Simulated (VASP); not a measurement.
A cell of ZrC (rock salt) near equilibrium:

```
ZrC
1.0
    0.00000     2.35548     2.35548
    2.35548     0.00000     2.35548
    2.35548     2.35548     0.00000
Zr C
1 1
Direct
  0.00000   0.00000   0.00000
  0.50000   0.50000   0.50000
```

These are PBE GGA, VASP's PBE PAW potentials (set 64) (plane waves; VASP) values and carry that method's errors.

```
run               ΔE (meV/atom)    σxx    σyy    σzz  largest shear component, with its sign (GPa)  largest force (eV/Å)
----------------  -------------  -----  -----  -----  --------------------------------------------  --------------------
as it is                    0.0  -0.08  -0.08  -0.08                                          0.00                 0.000
after one change            1.9   1.03   4.64   1.03                                          0.00                 0.000
```
Stress is in GPa, positive when the cell is compressed.

Question: Name the change that produced these shifts.
(A) atom 2 (C) moved by 0.050 Å along x
(B) biaxial strain of +2.0 % in the xz plane
(C) biaxial strain of +1.5 % in the xz plane
(D) uniaxial strain of -1.0 % along y

Answer: D, uniaxial strain of -1.0 % along y

The compound is ZrC in the rock salt structure.
